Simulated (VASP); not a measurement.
These are PBE GGA, VASP's PBE PAW potentials (set 64) (plane waves; VASP) values and carry that method's errors.

Input for VASP

### POSCAR
```
Mg2Sn
1.0
  0.0000000000   3.4035874655   3.4035874655
  3.4035874655   0.0000000000   3.4035874655
  3.4035874655   3.4035874655   0.0000000000
Mg Sn
2 1
Cartesian
  1.7017937327   1.7017937327   1.7017937327
  5.1053811982   5.1053811982   5.1053811982
  0.0000000000   0.0000000000   0.0000000000
```

### KPOINTS
```
k-points along high-symmetry lines
15
Line-mode
Reciprocal
  0.000000   0.000000   0.000000 ! GAMMA
  0.500000   0.000000   0.500000 ! X

  0.500000   0.000000   0.500000 ! X
  0.625000   0.250000   0.625000 ! U

  0.375000   0.375000   0.750000 ! K
  0.000000   0.000000   0.000000 ! GAMMA

  0.000000   0.000000   0.000000 ! GAMMA
  0.500000   0.500000   0.500000 ! L

  0.500000   0.500000   0.500000 ! L
  0.500000   0.250000   0.750000 ! W

  0.500000   0.250000   0.750000 ! W
  0.500000   0.000000   0.500000 ! X
```

### INCAR
```
# general
SYSTEM   =  Mg2Sn
PREC     =  Accurate
ENCUT    =  520
LREAL    =  F
LASPH    =  T
ICHARG   =  11

# electronic loop
EDIFF    =  1E-7
NELM     =  100
ALGO     =  Normal
LMAXMIX  =  4

# smearing
ISMEAR   =  0
SIGMA    =  0.05

# functional
GGA      =  PE

# output
LWAVE    =  F
LCHARG   =  F
LORBIT   =  11
```

POTCAR, in this order: Mg Sn_d (PBE.64 set). Program: vasp_std. Read from the step before: CHGCAR.

The run wrote:

**OSZICAR**
```
       N       E                     dE             d eps       ncg     rms          rms(c)
DAV:   1     0.878580203528E+02    0.87858E+02   -0.84873E+03  2350   0.141E+03
DAV:   2     0.469965390924E+00   -0.87388E+02   -0.85262E+02  2365   0.302E+02
DAV:   3    -0.600794455127E+01   -0.64779E+01   -0.63113E+01  2968   0.814E+01
DAV:   4    -0.617532638370E+01   -0.16738E+00   -0.16672E+00  2799   0.140E+01
DAV:   5    -0.618179607391E+01   -0.64697E-02   -0.64687E-02  3286   0.256E+00
DAV:   6    -0.618205669985E+01   -0.26063E-03   -0.26062E-03  3166   0.408E-01
DAV:   7    -0.618206013763E+01   -0.34378E-05   -0.34381E-05  3305   0.451E-02
DAV:   8    -0.618206018697E+01   -0.49341E-07   -0.49459E-07  2948   0.568E-03
   1 F= -.61820602E+01 E0= -.61794373E+01  d E =-.524568E-02
```

**OUTCAR**
```
 val. band max:        4.1032582799   @ k =   0.5357   0.0714   0.5357

 cond. band min:       4.1233993916   @ k =   0.0536   0.0536   0.1071



 k-point     1 :       0.0000    0.0000    0.0000
  band No.  band energies     occupation
      1     -16.8164      2.00000
      2     -16.8164      2.00000
      3     -16.8164      2.00000
      4     -16.7798      2.00000
      5     -16.7798      2.00000
      6      -4.8753      2.00000
      7       4.1423      0.35036
      8       4.1423      0.35036
      9       4.1423      0.35036
     10       5.4427      0.00000
     11       6.2520      0.00000
     12       6.2520      0.00000
     13       6.2520      0.00000

 k-point     2 :       0.0357    0.0000    0.0357
  band No.  band energies     occupation
      1     -16.8164      2.00000
      2     -16.8163      2.00000
      3     -16.8163      2.00000
      4     -16.7798      2.00000
      5     -16.7797      2.00000
      6      -4.8617      2.00000
      7       3.9787      1.99978
      8       4.0777      1.62752
      9       4.0777      1.62752
     10       5.6146      0.00000
     11       6.1664      0.00000
     12       6.3376      0.00000
     13       6.3376      0.00000

 k-point     3 :       0.0714    0.0000    0.0714
  band No.  band energies     occupation
      1     -16.8166      2.00000
      2     -16.8161      2.00000
      3     -16.8161      2.00000
      4     -16.7799      2.00000
      5     -16.7796      2.00000
      6      -4.8209      2.00000
      7       3.6250      2.00000
      8       3.9105      2.00000
      9       3.9105      2.00000
     10       5.9570      0.00000
     11       5.9859      0.00000
     12       6.5674      0.00000
     13       6.5674      0.00000

 k-point     4 :       0.1071    0.0000    0.1071
  band No.  band energies     occupation
      1     -16.8167      2.00000
      2     -16.8157      2.00000
      3     -16.8157      2.00000
      4     -16.7800      2.00000
...
```

The density is held fixed in this step, so its total energy and stress have no physical meaning. Unless said otherwise, spin-orbit coupling is left out, though it shifts the bands of the heavy elements here.

The compound is Mg2Sn in the antifluorite structure. It was relaxed first.
